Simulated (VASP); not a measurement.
Cd2CuO3: relaxation of cell and atoms with PBE

Crystal: Cd2CuO3.

```xyz
6
Lattice="2.4549 1.4174 3.8558 -2.4549 1.4174 3.8558 0.0000 -2.8347 3.8558" Properties=species:S:1:pos:R:3 pbc="T T T"
Cd    0.0000    0.0000    4.3416
Cd    0.0000    0.0000    7.2257
Cu    0.0000    0.0000    0.0000
O     1.2275    0.7087    1.9279
O    -1.2275    0.7087    1.9279
O     0.0000   -1.4174    1.9279
```

The cell was built by a generator and needn't be a form met in nature.

```json
{
  "Program": "VASP 6.6.1",
  "Task": "relaxation of cell and atoms",
  "Functional": "PBE",
  "Potentials or basis": "VASP PAW PBE potentials, release 64 (Cd, Cu, O)",
  "Cutoff": "520 eV",
  "k mesh": "4 × 4 × 4",
  "Occupations": "gaussian, width 0.15 eV",
  "Spin": "no spin polarisation",
  "Further INCAR settings": "PREC = Normal; ALGO = Fast; EDIFF = 0.0001; IBRION = 2; EDIFFG = -0.08; NSW = 24; ISIF = 3"
}
```

```yaml
Relaxed_volume: 12.87 Å³/atom
Relaxed_cell: a = 4.305 Å, b = 4.305 Å, c = 4.305 Å, α = 81.17°, β = 81.17°, γ = 81.17°
Space_group_after_relaxing_to_0.05_Å: R-3m (No. 166)
Energy_gained_by_relaxing: 640.9 meV/atom
Ionic_steps: 16
Pressure_after_relaxing: 0.0 GPa
Largest_force_after_relaxing: 0.023 eV/Å
Band_gap_on_the_k_mesh: none (metal or under the smearing width)
```

Forces on the atoms (eV/Å):
```
Cd   0.000  0.000 -0.023
Cd   0.000  0.000  0.023
Cu   0.000  0.000  0.000
O    0.000  0.000  0.000
O    0.000  0.000  0.000
O    0.000  0.000  0.000
```

Stress tensor (GPa, compression positive):
```
-0.05  0.00  0.00
 0.00 -0.05  0.00
 0.00  0.00  0.17
```

The path:
| step | energy change (eV) | largest force (eV/Å) | pressure (GPa) | volume (Å³) |
| --- | --- | --- | --- | --- |
| 1 | 0.0000 | 0.0022 | -9.24 | 80.50 |
| 2 | -1.1820 | 1.3394 | 2.19 | 71.55 |
| 3 | -1.4846 | 2.9128 | 15.15 | 66.41 |
| 4 | -1.9844 | 3.3635 | 17.60 | 65.66 |
| 5 | -1.8858 | 4.6717 | 41.95 | 62.39 |
| 6 | -2.3107 | 4.3761 | 27.49 | 64.14 |
| 7 | -3.1023 | 2.1591 | 19.51 | 67.02 |
| 8 | -3.6623 | 0.0951 | 11.42 | 71.61 |
| 9 | -3.7051 | 0.6492 | 9.18 | 73.24 |
| 10 | -3.7056 | 0.7620 | 8.48 | 73.59 |
| 11 | -3.8078 | 0.2137 | 4.23 | 75.29 |
| 12 | -3.8371 | 0.1129 | 1.27 | 76.48 |
| 13 | -3.8401 | 0.2437 | 0.29 | 76.96 |
| 14 | -3.8402 | 0.2662 | 0.00 | 77.02 |
| 15 | -3.8433 | 0.1435 | 0.15 | 77.10 |
| 16 | -3.8454 | 0.0235 | 0.03 | 77.21 |

Final structure:
```cif
data_structure
_symmetry_space_group_name_H-M 'P 1'
_symmetry_Int_Tables_number 1
_cell_length_a 4.3049
_cell_length_b 4.3049
_cell_length_c 4.3049
_cell_angle_alpha 81.174
_cell_angle_beta 81.174
_cell_angle_gamma 81.174
_cell_volume 77.21
loop_
_atom_site_label
_atom_site_type_symbol
_atom_site_fract_x
_atom_site_fract_y
_atom_site_fract_z
_atom_site_occupancy
Cd1 Cd 0.34475 0.34475 0.34475 1
Cd2 Cd 0.65525 0.65525 0.65525 1
Cu1 Cu 0.00000 0.00000 0.00000 1
O1 O 0.50000 0.00000 0.00000 1
O2 O 0.00000 0.50000 0.00000 1
O3 O 0.00000 0.00000 0.50000 1
```

Levels at points of the mesh, in eV from the Fermi level:
```tsv
k point	band 25	band 26	band 27	band 28	band 29	band 30
(0.00, 0.00, 0.00)	-1.53	-1.06	-1.04	-1.04	4.50	5.72
(0.50, 0.00, 0.00)	-0.96	-0.80	-0.78	0.96	2.70	6.74
(0.50, 0.50, 0.00)	-0.93	-0.82	0.89	1.33	4.16	4.97
(0.50, 0.50, 0.50)	-0.69	-0.53	0.90	0.90	5.29	7.14
```

Run time: 6.2 min on 1 thread of AMD EPYC 7R43 64-Core Processor (Zen 3), on a shared host, peak memory 0.14 GiB.

Caveat: the k mesh is coarse (spacing up to 0.39 Å⁻¹), so the values aren't converged; an odd number of electrons without spin polarisation forces a metal; a magnetic or distorted state may lie lower; the run has no spin polarisation; semilocal functionals often make such compounds metallic where correlation or magnetic order opens a gap, which also shifts bond lengths; the relaxation stopped at a loose force limit of 0.08 eV/Å, so its end isn't a converged minimum. With open d or f shells a metallic result of PBE can be an artefact of self-interaction; +U or a hybrid may open a gap.
